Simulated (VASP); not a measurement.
# W: interstitial H from one void to a neighbouring one, part 2 of 2

Aim: the barrier for one hop in W: interstitial H from one void to a neighbouring one.

VASP 6.6.1, plane waves and PAW; the level of theory is named at each step.

So far. Step 3 (Relax the start): The run ended after 8 ionic steps, 0.839 eV below its first step, once the forces on the free atoms met EDIFFG = -0.05. Step 4 (Relax the end): The run ended after 8 ionic steps, 0.797 eV below its first step, once the forces on the free atoms met EDIFFG = -0.05.

### Step 5. Nudged elastic band

Images on a straight line between the ends relax across the path, while springs keep them spaced along it.

File INCAR:

```
SYSTEM = HW54
PREC = Normal
ENCUT = 280
EDIFF = 1E-05
NELM = 120
ISMEAR = 1
SIGMA = 0.15
LREAL = Auto
ALGO = Fast
GGA = PS
NBANDS = 204
LASPH = .TRUE.
LWAVE = .FALSE.
LCHARG = .FALSE.
NCORE = 2
IMAGES = 3
SPRING = -5
IBRION = 1
POTIM = 0.3
NSW = 50
EDIFFG = -0.05
ISYM = 0
ISIF = 0
```

File POSCAR:

```
HW54
1.0
    9.4313817000      0.0000000000      0.0000000000
    0.0000000000      9.4313817000      0.0000000000
    0.0000000000      0.0000000000      9.4313817000
W H
54 1
Direct
    0.9999275374      0.9964564871      0.9931772751
    0.3334726793      0.9996151349      0.9990781706
    0.6662816543      0.9996262388      0.9989336566
    0.0000565669      0.3340814887      0.9987442708
    0.0001239602      0.9960460571      0.3398237925
    0.1735302739      0.1701986106      0.1662500315
    0.3342473913      0.3341731166      0.9988336657
    0.3336988323      0.9994530918      0.3332580791
    0.5000964161      0.1667967341      0.1660475166
    0.6658738469      0.3342141145      0.9986782122
    0.6664749485      0.9994654743      0.3331922092
    0.8266439908      0.1701868800      0.1660778655
    0.0000227111      0.6661330310      0.9994092907
    0.0002121439      0.3339465116      0.3339060626
    0.1668400468      0.5005250448      0.1660005823
    0.3334398639      0.6665543674      0.9992534716
    0.9999903598      0.9997163099      0.6663900944
    0.1672849737      0.1668257853      0.4998728518
    0.3343722317      0.3339994393      0.3335490223
    0.5002077705      0.5004159667      0.1658288585
    0.6665617575      0.6665327306      0.9991047254
    0.3334748239      0.9999467273      0.6661857565
    0.5001734963      0.1664604871      0.4995686300
    0.6660164427      0.3340157742      0.3334403067
    0.8335095136      0.5004632518      0.1659221237
    0.6665924420      0.0000048987      0.6659799427
    0.8331674026      0.1668193603      0.4997180301
    0.0001288320      0.6658469699      0.3327645831
    0.1676693756      0.8324647522      0.1660137395
    0.0001328526      0.3331320285      0.6663117501
    0.1669393693      0.4999489056      0.4995223010
    0.3335766734      0.6663888702      0.3326438915
    0.5000361812      0.8334669638      0.1657949793
    0.1670792491      0.1670355882      0.8327669466
    0.3335667898      0.3332254583      0.6661657069
    0.5003543704      0.5002766092      0.4993976990
    0.6668057680      0.6664088170      0.3324071317
    0.8323944572      0.8324812696      0.1659087976
    0.5000092890      0.1665575405      0.8326661950
    0.6668203217      0.3332023193      0.6660092796
    0.8335414221      0.4999496710      0.4993600645
    0.8328652925      0.1670528794      0.8325144808
    0.0001352979      0.6660623219      0.6660846604
    0.1674756327      0.8322969603      0.5002074484
    0.1667565761      0.5000808796      0.8327080856
    0.3338455593      0.6662235641      0.6659717291
    0.5001705073      0.8332159852      0.4992426785
    0.5000557552      0.5003653328      0.8320612450
    0.6664388461      0.6662474466      0.6657788446
    0.8328218230      0.8323131386      0.5000272737
    0.8333868994      0.5000814075      0.8326196520
    0.1672788515      0.8325679221      0.8318762623
    0.5000073179      0.8333946946      0.8324339521
    0.8326815085      0.8324632385      0.8317592748
    0.0000401472      0.0834995575      0.1670020169
```

File KPOINTS:

```
Automatic mesh
0
Monkhorst-Pack
2 2 2
0 0 0
```

File 00/POSCAR:

```
HW54
1.0
    9.4313817000      0.0000000000      0.0000000000
    0.0000000000      9.4313817000      0.0000000000
    0.0000000000      0.0000000000      9.4313817000
W H
54 1
Direct
    0.9999275374      0.9964564871      0.9931772751
    0.3334726793      0.9996151349      0.9990781706
    0.6662816543      0.9996262388      0.9989336566
    0.0000565669      0.3340814887      0.9987442708
    0.0001239602      0.9960460571      0.3398237925
    0.1735302739      0.1701986106      0.1662500315
    0.3342473913      0.3341731166      0.9988336657
    0.3336988323      0.9994530918      0.3332580791
    0.5000964161      0.1667967341      0.1660475166
    0.6658738469      0.3342141145      0.9986782122
    0.6664749485      0.9994654743      0.3331922092
    0.8266439908      0.1701868800      0.1660778655
    0.0000227111      0.6661330310      0.9994092907
    0.0002121439      0.3339465116      0.3339060626
    0.1668400468      0.5005250448      0.1660005823
    0.3334398639      0.6665543674      0.9992534716
    0.9999903598      0.9997163099      0.6663900944
    0.1672849737      0.1668257853      0.4998728518
    0.3343722317      0.3339994393      0.3335490223
    0.5002077705      0.5004159667      0.1658288585
    0.6665617575      0.6665327306      0.9991047254
    0.3334748239      0.9999467273      0.6661857565
    0.5001734963      0.1664604871      0.4995686300
    0.6660164427      0.3340157742      0.3334403067
    0.8335095136      0.5004632518      0.1659221237
    0.6665924420      0.0000048987      0.6659799427
    0.8331674026      0.1668193603      0.4997180301
    0.0001288320      0.6658469699      0.3327645831
    0.1676693756      0.8324647522      0.1660137395
    0.0001328526      0.3331320285      0.6663117501
    0.1669393693      0.4999489056      0.4995223010
    0.3335766734      0.6663888702      0.3326438915
    0.5000361812      0.8334669638      0.1657949793
    0.1670792491      0.1670355882      0.8327669466
    0.3335667898      0.3332254583      0.6661657069
    0.5003543704      0.5002766092      0.4993976990
    0.6668057680      0.6664088170      0.3324071317
    0.8323944572      0.8324812696      0.1659087976
    0.5000092890      0.1665575405      0.8326661950
    0.6668203217      0.3332023193      0.6660092796
    0.8335414221      0.4999496710      0.4993600645
    0.8328652925      0.1670528794      0.8325144808
    0.0001352979      0.6660623219      0.6660846604
    0.1674756327      0.8322969603      0.5002074484
    0.1667565761      0.5000808796      0.8327080856
    0.3338455593      0.6662235641      0.6659717291
    0.5001705073      0.8332159852      0.4992426785
    0.5000557552      0.5003653328      0.8320612450
    0.6664388461      0.6662474466      0.6657788446
    0.8328218230      0.8323131386      0.5000272737
    0.8333868994      0.5000814075      0.8326196520
    0.1672788515      0.8325679221      0.8318762623
    0.5000073179      0.8333946946      0.8324339521
    0.8326815085      0.8324632385      0.8317592748
    0.0000401472      0.0834995575      0.1670020169
```

File 01/POSCAR:

```
HW54
1.0
    9.4313817000      0.0000000000      0.0000000000
    0.0000000000      9.4313817000      0.0000000000
    0.0000000000      0.0000000000      9.4313817000
W H
54 1
Direct
    0.9999700416      0.9957245878      0.9938548352
    0.3335220671      0.9995145818      0.9990510600
    0.6663281971      0.9994855277      0.9989598450
    0.0001446707      0.3354448091      0.9979685985
    0.0000853592      0.9967602474      0.3382349638
    0.1735824912      0.1692141789      0.1671276622
    0.3341797979      0.3339841316      0.9988600690
    0.3338164636      0.9993484544      0.3333621142
    0.5000860732      0.1666424221      0.1660891124
    0.6660835191      0.3340139158      0.9987427010
    0.6662890972      0.9993366740      0.3333093313
    0.8265406677      0.1691905541      0.1670021317
    0.0001096285      0.6662196574      0.9993249231
    0.0001952409      0.3339619758      0.3337958163
    0.1670005749      0.5003681793      0.1660462122
    0.3335355955      0.6664934072      0.9992644064
    0.9999479976      0.9997480502      0.6661742879
    0.1670780744      0.1667462622      0.4998877894
    0.3343730955      0.3339611255      0.3335317996
    0.5002603787      0.5002333477      0.1658077599
    0.6666583298      0.6664445714      0.9991630714
    0.3334057255      0.9999050097      0.6661128210
    0.5000967160      0.1664496217      0.4996272980
    0.6659965267      0.3339430879      0.3334882771
    0.8334734065      0.5002612504      0.1660151712
    0.6665431576     -0.0000893630      0.6659631026
    0.8331651796      0.1666818359      0.4997944677
    0.0001516236      0.6659928764      0.3326919810
    0.1675675105      0.8325560652      0.1660676186
    0.0001072323      0.3331484987      0.6660591502
    0.1669212206      0.4999410444      0.4994806213
    0.3335703637      0.6664095514      0.3325981570
    0.5000547634      0.8332953339      0.1658073354
    0.1672126045      0.1668563580      0.8325424707
    0.3335398070      0.3332270096      0.6660740862
    0.5003049814      0.5002388435      0.4994248787
    0.6668144697      0.6663797798      0.3324325374
    0.8325590138      0.8325120812      0.1660334291
    0.5000023367      0.1664742388      0.8327059472
    0.6667885133      0.3331658834      0.6659952408
    0.8335123569      0.4999133872      0.4993699060
    0.8327406358      0.1668588041      0.8323930254
    0.0001253886      0.6661670759      0.6659453063
    0.1672265145      0.8325053608      0.5000090074
    0.1669601137      0.5001907155      0.8324617039
    0.3338194068      0.6662974164      0.6658775632
    0.5000875053      0.8330778398      0.4993583231
    0.5001093872      0.5001898921      0.8322006624
    0.6664447576      0.6662888609      0.6657227528
    0.8329481872      0.8324853627      0.4998878738
    0.8332944614      0.5001502161      0.8324076732
    0.1672950733      0.8325019068      0.8318636320
    0.5000304462      0.8332521957      0.8324953602
    0.8327170730      0.8324022833      0.8317947520
   -0.0000055352      0.1043076660      0.1463942574
```

File 02/POSCAR:

```
HW54
1.0
    9.4313817000      0.0000000000      0.0000000000
    0.0000000000      9.4313817000      0.0000000000
    0.0000000000      0.0000000000      9.4313817000
W H
54 1
Direct
    1.0000125458      0.9949926886      0.9945323954
    0.3335714548      0.9994140286      0.9990239494
    0.6663747398      0.9993448166      0.9989860334
    0.0002327745      0.3368081296      0.9971929262
    0.0000467583      0.9974744377      0.3366461352
    0.1736347086      0.1682297472      0.1680052929
    0.3341122044      0.3337951467      0.9988864724
    0.3339340948      0.9992438171      0.3334661493
    0.5000757303      0.1664881101      0.1661307083
    0.6662931912      0.3338137170      0.9988071897
    0.6661032458      0.9992078737      0.3334264534
    0.8264373446      0.1681942283      0.1679263979
    0.0001965460      0.6663062838      0.9992405554
    0.0001783378      0.3339774400      0.3336855700
    0.1671611030      0.5002113138      0.1660918420
    0.3336313270      0.6664324471      0.9992753412
    0.9999056353      0.9997797904      0.6659584814
    0.1668711750      0.1666667391      0.4999027271
    0.3343739593      0.3339228118      0.3335145768
    0.5003129870      0.5000507288      0.1657866613
    0.6667549020      0.6663564123      0.9992214175
    0.3333366272      0.9998632921      0.6660398856
    0.5000199356      0.1664387563      0.4996859660
    0.6659766106      0.3338704017      0.3335362474
    0.8334372994      0.5000592491      0.1661082186
    0.6664938732     -0.0001836247      0.6659462625
    0.8331629567      0.1665443116      0.4998709052
    0.0001744152      0.6661387829      0.3326193788
    0.1674656454      0.8326473781      0.1661214977
    0.0000816120      0.3331649689      0.6658065502
    0.1669030718      0.4999331833      0.4994389416
    0.3335640540      0.6664302325      0.3325524224
    0.5000733456      0.8331237040      0.1658196916
    0.1673459598      0.1666771278      0.8323179948
    0.3335128242      0.3332285608      0.6659824656
    0.5002555924      0.5002010778      0.4994520583
    0.6668231714      0.6663507425      0.3324579432
    0.8327235704      0.8325428928      0.1661580606
    0.4999953844      0.1663909372      0.8327456994
    0.6667567050      0.3331294475      0.6659812020
    0.8334832917      0.4998771033      0.4993797474
    0.8326159792      0.1666647288      0.8322715701
    0.0001154793      0.6662718299      0.6658059522
    0.1669773963      0.8327137612      0.4998105663
    0.1671636512      0.5003005515      0.8322153222
    0.3337932542      0.6663712688      0.6657833974
    0.5000045034      0.8329396944      0.4994739676
    0.5001630192      0.5000144514      0.8323400798
    0.6664506690      0.6663302752      0.6656666609
    0.8330745514      0.8326575868      0.4997484738
    0.8332020233      0.5002190246      0.8321956943
    0.1673112951      0.8324358916      0.8318510016
    0.5000535744      0.8331096968      0.8325567682
    0.8327526374      0.8323413282      0.8318302291
   -0.0000512176      0.1251157744      0.1257864980
```

File 03/POSCAR:

```
HW54
1.0
    9.4313817000      0.0000000000      0.0000000000
    0.0000000000      9.4313817000      0.0000000000
    0.0000000000      0.0000000000      9.4313817000
W H
54 1
Direct
    1.0000550500      0.9942607894      0.9952099556
    0.3336208426      0.9993134754      0.9989968389
    0.6664212826      0.9992041055      0.9990122218
    0.0003208783      0.3381714500      0.9964172540
    0.0000081573      0.9981886280      0.3350573066
    0.1736869259      0.1672453155      0.1688829236
    0.3340446110      0.3336061618      0.9989128758
    0.3340517260      0.9991391798      0.3335701845
    0.5000653874      0.1663337981      0.1661723042
    0.6665028634      0.3336135182      0.9988716784
    0.6659173945      0.9990790734      0.3335435756
    0.8263340216      0.1671979024      0.1688506640
    0.0002834634      0.6663929101      0.9991561878
    0.0001614348      0.3339929041      0.3335753236
    0.1673216312      0.5000544483      0.1661374719
    0.3337270586      0.6663714870      0.9992862759
    0.9998632730      0.9998115306      0.6657426749
    0.1666642757      0.1665872160      0.4999176648
    0.3343748231      0.3338844980      0.3334973541
    0.5003655952      0.4998681098      0.1657655627
    0.6668514743      0.6662682531      0.9992797636
    0.3332675288      0.9998215745      0.6659669501
    0.4999431553      0.1664278909      0.4997446340
    0.6659566946      0.3337977154      0.3335842178
    0.8334011924      0.4998572478      0.1662012661
    0.6664445888     -0.0002778864      0.6659294223
    0.8331607337      0.1664067872      0.4999473428
    0.0001972069      0.6662846894      0.3325467766
    0.1673637802      0.8327386910      0.1661753768
    0.0000559916      0.3331814391      0.6655539503
    0.1668849230      0.4999253222      0.4993972619
    0.3335577444      0.6664509136      0.3325066878
    0.5000919277      0.8329520741      0.1658320477
    0.1674793152      0.1664978976      0.8320935190
    0.3334858413      0.3332301121      0.6658908449
    0.5002062034      0.5001633122      0.4994792380
    0.6668318731      0.6663217053      0.3324833489
    0.8328881269      0.8325737044      0.1662826921
    0.4999884321      0.1663076355      0.8327854517
    0.6667248966      0.3330930116      0.6659671633
    0.8334542265      0.4998408194      0.4993895889
    0.8324913225      0.1664706535      0.8321501148
    0.0001055700      0.6663765839      0.6656665982
    0.1667282781      0.8329221617      0.4996121252
    0.1673671888      0.5004103874      0.8319689406
    0.3337671017      0.6664451211      0.6656892316
    0.4999215014      0.8328015490      0.4995896122
    0.5002166513      0.4998390106      0.8324794971
    0.6664565804      0.6663716894      0.6656105690
    0.8332009157      0.8328298108      0.4996090738
    0.8331095853      0.5002878332      0.8319837155
    0.1673275170      0.8323698764      0.8318383712
    0.5000767027      0.8329671978      0.8326181762
    0.8327882018      0.8322803730      0.8318657062
   -0.0000969001      0.1459238828      0.1051787385
```

File 04/POSCAR:

```
HW54
1.0
    9.4313817000      0.0000000000      0.0000000000
    0.0000000000      9.4313817000      0.0000000000
    0.0000000000      0.0000000000      9.4313817000
W H
54 1
Direct
    1.0000975542      0.9935288901      0.9958875157
    0.3336702304      0.9992129223      0.9989697283
    0.6664678254      0.9990633944      0.9990384102
    0.0004089821      0.3395347704      0.9956415817
   -0.0000304436      0.9989028183      0.3334684779
    0.1737391432      0.1662608838      0.1697605543
    0.3339770176      0.3334171768      0.9989392791
    0.3341693573      0.9990345424      0.3336742196
    0.5000550445      0.1661794861      0.1662139000
    0.6667125356      0.3334133195      0.9989361672
    0.6657315431      0.9989502731      0.3336606977
    0.8262306985      0.1662015765      0.1697749302
    0.0003703808      0.6664795365      0.9990718202
    0.0001445318      0.3340083683      0.3334650773
    0.1674821593      0.4998975828      0.1661831018
    0.3338227902      0.6663105268      0.9992972107
    0.9998209108      0.9998432709      0.6655268684
    0.1664573764      0.1665076929      0.4999326024
    0.3343756869      0.3338461842      0.3334801314
    0.5004182034      0.4996854908      0.1657444641
    0.6669480466      0.6661800940      0.9993381096
    0.3331984304      0.9997798569      0.6658940146
    0.4998663750      0.1664170255      0.4998033020
    0.6659367786      0.3337250291      0.3336321882
    0.8333650853      0.4996552464      0.1662943136
    0.6663953044     -0.0003721481      0.6659125822
    0.8331585107      0.1662692628      0.5000237804
    0.0002199985      0.6664305959      0.3324741745
    0.1672619151      0.8328300040      0.1662292559
    0.0000303713      0.3331979093      0.6653013504
    0.1668667743      0.4999174610      0.4993555822
    0.3335514347      0.6664715948      0.3324609533
    0.5001105099      0.8327804442      0.1658444038
    0.1676126706      0.1663186674      0.8318690431
    0.3334588585      0.3332316634      0.6657992242
    0.5001568144      0.5001255465      0.4995064177
    0.6668405748      0.6662926681      0.3325087546
    0.8330526835      0.8326045160      0.1664073236
    0.4999814798      0.1662243338      0.8328252039
    0.6666930882      0.3330565757      0.6659531245
    0.8334251613      0.4998045356      0.4993994304
    0.8323666658      0.1662765782      0.8320286594
    0.0000956607      0.6664813379      0.6655272441
    0.1664791599      0.8331305622      0.4994136842
    0.1675707264      0.5005202233      0.8317225589
    0.3337409492      0.6665189734      0.6655950657
    0.4998384994      0.8326634036      0.4997052568
    0.5002702833      0.4996635699      0.8326189145
    0.6664624919      0.6664131037      0.6655544772
    0.8333272799      0.8330020349      0.4994696739
    0.8330171473      0.5003566418      0.8317717366
    0.1673437388      0.8323038611      0.8318257409
    0.5000998310      0.8328246989      0.8326795843
    0.8328237663      0.8322194178      0.8319011834
   -0.0001425825      0.1667319913      0.0845709790
```

PAW data sets: W and H (PBE family, release 64).

Command:

```sh
> mpirun -np 6 vasp_std
```

The job ended after 4 min (6 MPI ranks of Intel Xeon 6975P-C (Granite Rapids), shared host; peak memory 1.5 GiB).

Images along the path:

| image | path (A) | energy (eV) | H55: x, y, z (Å) |
| --- | --- | --- | --- |
| 0 | 0.000 | 0.0000 | 0.000, 0.788, 1.575 |
| 1 | 0.290 | 0.0937 | 0.001, 1.007, 1.418 |
| 2 | 0.579 | 0.1996 | 0.001, 1.210, 1.217 |
| 3 | 0.868 | 0.1031 | 0.001, 1.410, 1.015 |
| 4 | 1.157 | 0.0003 | -0.001, 1.573, 0.798 |

This step gave:

| Quantity | Value |
| --- | --- |
| electronic cycles | 49 |
| path length | 1.157 Å |
| barrier | 0.1996 eV |
| barrier in the reverse direction | 0.1993 eV |
| barrier from a spline through the images | 0.1997 eV |
| reaction energy | 2.83e-4 eV |

What the program prints for this run, and its count of cycles, belong to image 1; the force that counts for the threshold is the band's, across the path.

### Step 6. Results

```
hop                                      : interstitial H from one void to a neighbouring one
barrier                                  : 0.200 eV
barrier in the reverse direction         : 0.199 eV
barrier from a spline through the images : 0.200 eV
reaction energy                          : 2.8e-4 eV
path length                              : 1.16 Å
```

What this shows: The barrier is 0.20 eV forwards and 0.20 eV backwards. With an attempt frequency of 10¹³ per second, taken as a typical value, this barrier gives about 10^10 hops a second at 300 K. Both ends are alike and an image sits at the midpoint, which is the saddle if the path is symmetric. The band met its force threshold after 7 steps. Cell and mesh are small and were not tested. The band started on a straight line, so other routes may lie lower.

[Lines on the potential files, build, host, timing and source positions are cut from VASP's logs without a mark.]

[Logs are printed without paths, hosts, clocks, repeated set-up lines and the standing remarks that a program may print on its own settings, such as how far it seeks lower states.]

[Hosts, paths, dates, database ids (printed as entryN), source tags and the programs' standing remarks are cut or masked in the printed files.]

[Runs that stopped without an error message from VASP are left out.]
